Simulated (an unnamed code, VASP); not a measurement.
# Cross-check of GeSe (honeycomb GeSe, 1 layer) between VASP and the unnamed code

Wanted: the spread between two codes on one cell, functional and k mesh. Of the first pair: The structure shown is the start of the unnamed-code relaxation below; VASP solves that cell, so the two are compared at the walk's first step.

Main program and level: unnamed code; plane waves, with VASP 6.6.1 beside it; PBE.

### 1. Set-up

The cell holds 2 atoms: 1 Se and 1 Ge. Its edges and angles: a = 3.670 Å, b = 3.670 Å, c = 16.450 Å, α = 90.0°, β = 90.0°, γ = 120.0°. Vacuum lies along c.

### 2. The unnamed code: relaxation, PBE

The unnamed code runs on its default PAW (the set named soft_2) files.

The two programs are compared at the cell with which this relaxation starts, whose forces are those of its first step.

File input.yaml:

```yaml
crystal:
  lattice:
    - [3.67, 0.0, 0.0]
    - [-1.835, 3.1783132319, 0.0]
    - [0.0, 0.0, 16.45]
  atoms:
    - { symbol: Se, position: [0.6666666667, 0.3333333333, 0.4559270517] }
    - { symbol: Ge, position: [0.3333333333, 0.6666666667, 0.5440729483] }
kpoints:
  mp_grid: { grid: [12, 12, 1] }
hamiltonian:
  xc: pbe
scf:
  occupations: { method: fermi_dirac, width: 0.05 }
  convergence: { dr2_threshold: 1.0e-08 }
efield:
  axis: 3
  dipole_correction: true
  ramp_position: 0.97
  ramp_width: 0.04
relax:
  f_tol: 0.01
  cell: { fix: [c, alpha, beta] }
output:
  write_potential: true
  write_density: true
  volumetric_format: npy
```

Command:

```bash
$ dft run input.yaml --threads 2 --pin off --max-ram 4096MiB --backend cpu --events-out ev --progress --plain --runs-dir out
```

Numbers of over 12 decimals in the logs are rounded to 6 here.

Log:

```text
Warning: relax.cell: scf.convergence.dr2_threshold = 1e-8 eV is looser than the 2e-10 eV advised for a relaxation that steers and ends on the stress (1e-10 eV for each atom of the cell: 2). What an SCF threshold leaves in a stress goes as its square root, and in the free energy as the threshold itself, and one threshold admits the most on a small cell: [figures from the program's tests cut] Set scf.convergence.dr2_threshold to 2e-10 eV or tighter. The threshold is an SCF's pass mark: one that does not reach it within its budget of iterations ends unconverged, or closes short of it on a stop that the run arms, and scf.convergence.dr2_threshold's page says what that costs each kind of run
Engine: dft, aarch64-unknown-linux-gnu
Pseudopotentials: kind: paw
Pseudopotential: Se, paw, valence charge 16, recommended cutoff 420 eV (normal), Se.paw
Pseudopotential: Ge, paw, valence charge 14, recommended cutoff 420 eV (normal), Ge.paw
Functional definition: PBE
  parameter kappa = 0.804
  parameter beta = 0.066725
  exchange = pbe_x(kappa = kappa, mu = beta*pi^2/3)
  correlation = pbe_c(beta = beta)
Crystal: 2 atoms, lattice volume = 191.880 Å³
Basis set: ecut = 420 eV, 3715 PW (Γ), exchange–correlation on 50×50×240 points (8 copies of the dense FFT grid, shifted against one another)
Bands: 19, of which v1, the nominal top of the filled ones, is band 15 counted from 1 (14 counted from 0)
Symmetry: 6 space group operations
Space group: P3m1 (ITA 156), of the structure as read, at distance tolerance 5.8e-5 Å
k-points: 19 of 144 (time reversal used)
Non-local potential: Se, projectors of the file, l = 0: 2, l = 1: 2, l = 2: 3, l = 3: 1
Non-local potential: Ge, projectors of the file, l = 0: 2, l = 1: 2, l = 2: 3, l = 3: 1
PAW form: soft (Blöchl's): semilocal exchange-correlation on the pseudo side does not see the compensation charge
PAW one-centre angular grid: Se, 590 points (default); XC on 64 Gauss nodes
PAW one-centre angular grid: Ge, 590 points (default); XC on 64 Gauss nodes
Initial density: superposition of atomic densities (neutral atoms: chi_scale 0, normalization atom), corrected by the library's trained network
Initial wavefunctions: pseudopotential atomic-orbital guess
Functional: x = pbe(κ = 0.804, μ = 0.219515), c = pbe(β = 0.066725)
SCF iter   1: F=—  HF=-9764.436930 eV  |F-HF|=—  |Δ(HF+E_count)|=         —  Δρ=1.03e-3  dr2=5.03e-3  ethr=1.77e-3  p=0.063 e·Å  D=5.96e-2 V/Å  ΔV_dip=-0.98 eV  dr2_dipole=2.24e-3  V_vac-E_F(+/−)=4.27/5.24 eV  ⟨swp⟩=6.6  Hψ=1881  notcnv=0
efield: sawtooth ramp at fractional position 0.9700 (set: `efield.ramp_position`, or a place that a band, a saddle search or an elastic batch's reference lends), width 0.0400; the density the first Hamiltonian is built on has a dipole p = 0.063 e·Å; the dipole correction subtracts the counter field D = 5.96e-2 V/Å, which shifts the + side's vacuum level by -0.98 eV against the − side's; the planar-averaged density in the ramp window peaks in size at 6.3e-5 e/Å³
preconditioner: auto → none  [insulator: Δε(μ)=2.322 eV  Ē_g=9.439 eV  σ=0.050 eV  W_gap=1.00  n_scr=16 (ndim 8)  ℏωp=8.5 eV  f_vac=0.689  D(μ)=0.00/eV (n_scr^D=0)  ε∞_Penn≈1.8]
SCF iter   2: F=—  HF=-9764.440033 eV  |F-HF|=—  |Δ(HF+E_count)|=   3.10e-3  Δρ=1.35e-3  dr2=2.23e-2  ethr=1.68e-5  p=0.029 e·Å  D=2.71e-2 V/Å  ΔV_dip=-0.45 eV  dr2_dipole=3.99e-3  V_vac-E_F(+/−)=4.49/4.94 eV  ⟨swp⟩=3.1  Hψ=770  notcnv=0
SCF iter   3: F=—  HF=-9764.437838 eV  |F-HF|=—  |Δ(HF+E_count)|=   2.20e-3  Δρ=6.61e-4  dr2=5.09e-3  ethr=1.68e-5  p=0.047 e·Å  D=4.44e-2 V/Å  ΔV_dip=-0.73 eV  dr2_dipole=1.85e-3  V_vac-E_F(+/−)=4.34/5.07 eV  ⟨swp⟩=2.8  Hψ=764  notcnv=0
SCF iter   4: F=—  HF=-9764.437336 eV  |F-HF|=—  |Δ(HF+E_count)|=   5.02e-4  Δρ=2.40e-4  dr2=4.01e-4  ethr=1.68e-5  p=0.037 e·Å  D=3.50e-2 V/Å  ΔV_dip=-0.58 eV  dr2_dipole=1.56e-4  V_vac-E_F(+/−)=4.38/4.96 eV  ⟨swp⟩=1.7  Hψ=426  notcnv=0
SCF iter   5: F=—  HF=-9764.437406 eV  |F-HF|=—  |Δ(HF+E_count)|=   7.00e-5  Δρ=6.25e-5  dr2=1.48e-5  ethr=1.34e-6  p=0.033 e·Å  D=3.08e-2 V/Å  ΔV_dip=-0.51 eV  dr2_dipole=4.44e-6  V_vac-E_F(+/−)=4.40/4.91 eV  ⟨swp⟩=1.8  Hψ=435  notcnv=0
SCF iter   6: F=—  HF=-9764.437435 eV  |F-HF|=—  |Δ(HF+E_count)|=   2.94e-5  Δρ=1.01e-5  dr2=2.04e-7  ethr=4.94e-8  p=0.032 e·Å  D=2.99e-2 V/Å  ΔV_dip=-0.49 eV  dr2_dipole=5.86e-9  V_vac-E_F(+/−)=4.40/4.89 eV  ⟨swp⟩=2.0  Hψ=491  notcnv=0
SCF iter   7: F=—  HF=-9764.437442 eV  |F-HF|=—  |Δ(HF+E_count)|=   6.72e-6  Δρ=3.14e-6  dr2=1.82e-8  ethr=6.80e-10  p=0.032 e·Å  D=2.98e-2 V/Å  ΔV_dip=-0.49 eV  dr2_dipole=1.44e-10  V_vac-E_F(+/−)=4.40/4.89 eV  ⟨swp⟩=2.5  Hψ=655  notcnv=0
[...]
SCF iter   4: F=—  HF=-9764.437722 eV  |F-HF|=—  |Δ(HF+E_count)|=   2.33e-6  Δρ=3.80e-5  dr2=1.36e-6  ethr=2.30e-7  p=0.031 e·Å  D=2.91e-2 V/Å  ΔV_dip=-0.48 eV  dr2_dipole=1.81e-8  V_vac-E_F(+/−)=4.41/4.89 eV  ⟨swp⟩=2.0  Hψ=418  notcnv=0
SCF iter   5: F=—  HF=-9764.437729 eV  |F-HF|=—  |Δ(HF+E_count)|=   6.65e-6  Δρ=6.60e-6  dr2=5.80e-8  ethr=4.53e-9  p=0.031 e·Å  D=2.90e-2 V/Å  ΔV_dip=-0.48 eV  dr2_dipole=5.38e-10  V_vac-E_F(+/−)=4.41/4.88 eV  ⟨swp⟩=2.0  Hψ=456  notcnv=0
SCF iter   6: F=-9764.437729 eV  HF=-9764.437729 eV  |F-HF|=1.82e-10  |Δ(HF+E_count)|=  8.59e-10  Δρ=1.43e-6  dr2=1.86e-9  ethr=3.33e-11  p=0.031 e·Å  D=2.90e-2 V/Å  ΔV_dip=-0.48 eV  dr2_dipole=2.41e-11  V_vac-E_F(+/−)=4.41/4.88 eV  ⟨swp⟩=8.4  Hψ=2009  notcnv=0
SCF 3 converged in 6 iterations: F = -9764.437729 eV  dr2 = 1.86e-9
relax step   3: F+E_penalty+E_count = -9764.43772855 eV  Δ(F+E_penalty+E_count) = -2.868e-4 eV  max|allowed force component| = 1.240e-3 eV/Å  Δτ_max = 0.0037 Å  P = -0.007 GPa  Ω = 191.903 Å³  energy of the carried Pulay correction = -6.852e-7 eV  fix = [c, alpha, beta]  reactions: c -0.002 GPa  (6 SCF iters, accepted)
Initial wavefunctions: pseudopotential atomic-orbital guess (no wavefunctions were taken with the density)
iter 1 solved again at ethr=1.48e-7 eV; its pass at ethr=3.10e-3 eV (dr2=4.44e-5 eV) is discarded
SCF iter   1: F=—  HF=-9764.437248 eV  |F-HF|=—  |Δ(HF+E_count)|=         —  Δρ=3.54e-5  dr2=5.38e-8  ethr=1.48e-7  p=0.031 e·Å  D=2.90e-2 V/Å  ΔV_dip=-0.48 eV  dr2_dipole=9.64e-13  V_vac-E_F(+/−)=4.41/4.88 eV  ⟨swp⟩=3.5  Hψ=2800  notcnv=0
efield: sawtooth ramp at fractional position 0.9700 (set: `efield.ramp_position`, or a place that a band, a saddle search or an elastic batch's reference lends), width 0.0400; the density the first Hamiltonian is built on has a dipole p = 0.031 e·Å; the dipole correction subtracts the counter field D = 2.90e-2 V/Å, which shifts the + side's vacuum level by -0.48 eV against the − side's; the planar-averaged density in the ramp window peaks in size at 1.8e-5 e/Å³
preconditioner: auto → none  [insulator: Δε(μ)=2.305 eV  Ē_g=9.479 eV  σ=0.050 eV  W_gap=1.00  n_scr=16 (ndim 8)  ℏωp=8.5 eV  f_vac=0.689  D(μ)=0.00/eV (n_scr^D=0)  ε∞_Penn≈1.8]
SCF iter   2: F=—  HF=-9764.437561 eV  |F-HF|=—  |Δ(HF+E_count)|=   3.13e-4  Δρ=1.77e-5  dr2=1.63e-8  ethr=1.79e-10  p=0.031 e·Å  D=2.90e-2 V/Å  ΔV_dip=-0.48 eV  dr2_dipole=6.50e-10  V_vac-E_F(+/−)=4.41/4.89 eV  ⟨swp⟩=3.2  Hψ=657  notcnv=0
SCF iter   3: F=—  HF=-9764.437693 eV  |F-HF|=—  |Δ(HF+E_count)|=   1.33e-4  Δρ=6.23e-6  dr2=3.65e-8  ethr=3.33e-11  p=0.031 e·Å  D=2.90e-2 V/Å  ΔV_dip=-0.48 eV  dr2_dipole=9.87e-9  V_vac-E_F(+/−)=4.41/4.88 eV  ⟨swp⟩=13.2  Hψ=2462  notcnv=0  recentre
SCF iter   4: F=—  HF=-9764.437720 eV  |F-HF|=—  |Δ(HF+E_count)|=   2.68e-5  Δρ=2.69e-6  dr2=2.79e-8  ethr=5.43e-11  p=0.031 e·Å  D=2.90e-2 V/Å  ΔV_dip=-0.48 eV  dr2_dipole=5.45e-9  V_vac-E_F(+/−)=4.41/4.88 eV  ⟨swp⟩=2.7  Hψ=448  notcnv=0
SCF iter   5: F=-9764.437728 eV  HF=-9764.437728 eV  |F-HF|=1.36e-7  |Δ(HF+E_count)|=   8.07e-6  Δρ=2.37e-7  dr2=1.72e-10  ethr=3.33e-11  p=0.031 e·Å  D=2.90e-2 V/Å  ΔV_dip=-0.48 eV  dr2_dipole=4.62e-11  V_vac-E_F(+/−)=4.41/4.88 eV  ⟨swp⟩=8.5  Hψ=2193  notcnv=0
SCF 4 converged in 5 iterations: F = -9764.437728 eV  dr2 = 1.72e-10
relax step   4: F+E_penalty+E_count = -9764.43772850 eV  Δ(F+E_penalty+E_count) = +4.818e-8 eV  max|allowed force component| = 1.223e-3 eV/Å  Δτ_max = 0.0000 Å  P = -0.007 GPa  Ω = 191.903 Å³  fix = [c, alpha, beta]  reactions: c -0.001 GPa  stress off target by 9.49e-3 GPa on what of the cell is left free  SCF on the basis re-selected at this cell (its energy is not comparable with the rows above)  (5 SCF iters)
basis re-selected at this cell: Δ(F+E_penalty+E_count) = +4.818e-8 eV, ΔP = +0.000 GPa vs the last step (what re-selecting the basis moved, of the pressure what is left beyond the Pulay correction that the steps carried, after the strain that the cell walked since its last selection, with what the two solves' SCF thresholds leave and, on support functions, any second-order correction that the steps lacked; it is no m [...]
WARN: The output density's exchange-correlation potential varies sharply where the density is thin. Do not read a vacuum level from v_tot or v_xc, or from such a field of the output density. On a cell that repeats whose density bears no net charge and no dipole along the vacuum's axis use v_es (v_loc + v_h of the components); under efield.dipole_correction with no amplitude use v_es + v_field, which holds any externa [...]
SCF converged after 5 iterations
Free energy (F): -9764.437728 eV
Harris-Foulkes:  -9764.437728 eV  (|F-HF|=1.36e-7)
Internal energy: -9764.437728 eV  (E = F + TS)
E sigma→0 (E₀):  -9764.437728 eV
Fermi energy:    -1.382043 eV
Dipole field:    D = 0.028995 V/Å  (p = 0.030750 e·Å, saw-weighted, corrected)
Work function:   Φ+ = 4.4080 eV   Φ− = 4.8849 eV
Levels:          The Fermi level and band energies are counted from a zero that moves with the ramp; work functions are not
--- Per-component energies (eV) ---
  E_band       = -826.998260
  E_kinetic    = 226.970047
  E_local      = -17605.478150  (includes V_loc(G=0)·N_el)
  E_nonlocal   = -180.816391
  E_hartree    = 8489.888526
  E_xc         = -178.724046
  E_vxc        = -161.057849  (∫ρ·V_xc dr)
  E_paw        = -3926.964922  (= ΣΔE_a)
  E_vpaw       = -86.293007  (= ΣTr[D̂ρ^β])
  E_aug_tail   = -0.000298  (compensation charges beyond the density's cutoff)
  E_efield     = 0.000446  (sawtooth field / dipole correction)
  E_vefield    = -0.100374  (∫n·V_field dr)
  E_ewald      = 3410.687060
  E_smearing   = -0.000000  (= −TS)
  E_closure    = -0.000000  (closes the sum)
  Σ components = -9764.437728   (vs F -9764.437728, Δ=0.00e0)
--- Forces (eV/Å), atoms counted from 1 ---
  atom   1  Se    -0.00000000     0.00000000     0.00122171
  atom   2  Ge     0.00000000     0.00000000    -0.00122459
  max |Σ_I F_I| component: 2.88e-6 eV/Å
--- Stress (GPa, compression-positive) ---
       -0.009493       0.000000       0.000000
        0.000000      -0.009493      -0.000000
        0.000000      -0.000000      -0.001464
  P = ⅓ Tr σ = -0.0068 GPa (-0.068 kbar)
--- Band table (eV; the first three rows and the last of 19) ---
  k-point 0: bands = [... 11 lower, -8.8690, -2.7906, -2.6444, -2.6444, -0.0657, 2.0405, 2.0405, 2.7543]
  k-point 1: bands = [... 11 lower, -8.8490, -3.3217, -2.7768, -2.6782, 0.3723, 1.8033, 2.1632, 2.8749]
  k-point 2: bands = [... 11 lower, -8.8242, -4.3578, -3.0968, -2.6081, 0.4239, 1.9028, 2.4086, 3.2124]
  k-point 18: bands = [... 11 lower, -9.7329, -6.1759, -4.5818, -3.4598, 0.0187, 2.0345, 2.7258, 6.0008]
--- Relaxed structure (3 steps of the walk, 2 accepted, 1 SCFs on fresh bases) ---
  F+E_penalty+E_count = -9764.43772850 eV   max|allowed force component| = 1.223e-3 eV/Å   (the final SCF, on the basis selected at the relaxed cell)
  cell:  # Å, volume = 191.9028 Å³
    - [3.670223, 0, 0]
    - [-1.835111, 3.178506, 0]
    - [0, 0, 16.45]
  atoms:
    - { symbol: Se, position: [0.666667, 0.333333, 0.456154] }
    - { symbol: Ge, position: [0.333333, 0.666667, 0.543846] }
```

Run time: 9.9 s. Hardware: 2 threads of Arm Neoverse V2, shared host; peak memory 0.42 GiB.

### 3. VASP: single point, PBE, start cell, pair 1

The same cell, functional, mesh and smearing now go to VASP, with its own data sets.

Lines of VASP's logs that name or quote its potential files are left out.

File INCAR:

```
SYSTEM = GeSe
PREC = Accurate
ENCUT = 410
EDIFF = 1E-06
NELM = 120
ISMEAR = -1
SIGMA = 0.05
LREAL = .FALSE.
ALGO = Normal
GGA = PE
NBANDS = 16
LORBIT = 11
LWAVE = .FALSE.
LCHARG = .FALSE.
ISIF = 2
LDIPOL = .TRUE.
IDIPOL = 3
DIPOL = 0.5 0.5 0.5
LVHAR = .TRUE.
LASPH = .TRUE.
GGA_COMPAT = .FALSE.
EFERMI = MIDGAP
NELMDL = -8
```

File POSCAR:

```
GeSe
1.0
    3.6700000000      0.0000000000      0.0000000000
   -1.8350000000      3.1783130000      0.0000000000
    0.0000000000      0.0000000000     16.4500000000
Se Ge
1 1
Direct
    0.6666667191      0.3333334382      0.4559270517
    0.3333332809      0.6666665618      0.5440729483
```

File KPOINTS:

```
Automatic mesh
0
Gamma
12 12 1
0 0 0
```

PAW data sets: Se and Ge_d (PBE family, release 64).

Command:

```bash
$ mpirun -np 1 vasp_std
```

Log:

```text
[banner, memory and clock lines left out]
running    1 mpi-ranks, on    1 nodes
 distrk:  each k-point on    1 cores,    1 groups
 distr:  one band on    1 cores,    1 groups

 POSCAR found type information on POSCAR SeGe
 POSCAR found :  2 types and       2 ions
 LDA part: xc-table for (Slater+PW92), standard interpolation
 POSCAR, INCAR and KPOINTS ok, starting setup
 FFT: planning ... GRIDC
 FFT: planning ... GRID_SOFT
 FFT: planning ... GRID
 WAVECAR not read
 entering main loop
       N       E                     dE             d eps       ncg     rms          rms(c)
DAV:   1     0.120570118490E+03    0.12057E+03   -0.85523E+03   608   0.115E+03
DAV:   2     0.723921239473E+01   -0.11333E+03   -0.11040E+03   760   0.259E+02
DAV:   3    -0.803759976769E+01   -0.15277E+02   -0.15240E+02   768   0.101E+02
DAV:   4    -0.848385062450E+01   -0.44625E+00   -0.44615E+00   736   0.200E+01
DAV:   5    -0.850606586967E+01   -0.22215E-01   -0.22215E-01   920   0.437E+00
DAV:   6    -0.850626850802E+01   -0.20264E-03   -0.20264E-03   800   0.349E-01
DAV:   7    -0.850628266203E+01   -0.14154E-04   -0.14154E-04   912   0.924E-02
DAV:   8    -0.850628286542E+01   -0.20340E-06   -0.20340E-06   704   0.924E-03    0.344E+00
DAV:   9    -0.840365443409E+01    0.10263E+00   -0.42891E-01   880   0.339E+00    0.228E+00
DAV:  10    -0.839095092851E+01    0.12704E-01   -0.91816E-02   688   0.178E+00    0.690E-01
DAV:  11    -0.838929657517E+01    0.16544E-02   -0.14079E-02   832   0.730E-01    0.134E-01
DAV:  12    -0.838892251316E+01    0.37406E-03   -0.17490E-03   800   0.269E-01    0.617E-02
DAV:  13    -0.838885160864E+01    0.70905E-04   -0.50612E-04   784   0.128E-01    0.312E-02
DAV:  14    -0.838882243729E+01    0.29171E-04   -0.11908E-04   752   0.669E-02    0.116E-02
DAV:  15    -0.838881652017E+01    0.59171E-05   -0.33430E-05   752   0.334E-02    0.766E-03
DAV:  16    -0.838885510356E+01   -0.38583E-04   -0.26871E-05   728   0.167E-02    0.393E-03
DAV:  17    -0.838889175986E+01   -0.36656E-04   -0.71759E-06   632   0.112E-02    0.307E-03
DAV:  18    -0.838893023022E+01   -0.38470E-04   -0.34859E-06   648   0.751E-03    0.144E-03
DAV:  19    -0.838895057491E+01   -0.20345E-04   -0.93212E-07   624   0.916E-03    0.100E-03
DAV:  20    -0.838896893876E+01   -0.18364E-04   -0.98336E-07   576   0.367E-03    0.944E-04
DAV:  21    -0.838897382231E+01   -0.48835E-05   -0.15514E-07   568   0.193E-03    0.332E-04
DAV:  22    -0.838897820491E+01   -0.43826E-05   -0.38551E-07   560   0.152E-03    0.275E-04
DAV:  23    -0.838897876688E+01   -0.56197E-06   -0.24752E-08   592   0.841E-04
   1 F= -.83889788E+01 E0= -.83889788E+01  d E =-.572814E-10
```

[end of part 1 of 2]

[Lines on the potential files, build, host, timing and source positions are cut from VASP's logs without a mark.]

[Logs are printed without paths, hosts, clocks, repeated set-up lines and the standing remarks that a program may print on its own settings, such as how far it seeks lower states.]

[Hosts, paths, dates, database ids (printed as entryN), source tags and the programs' standing remarks are cut or masked in the printed files.]

[VASP runs that did not converge can be left out without a line of their own.]
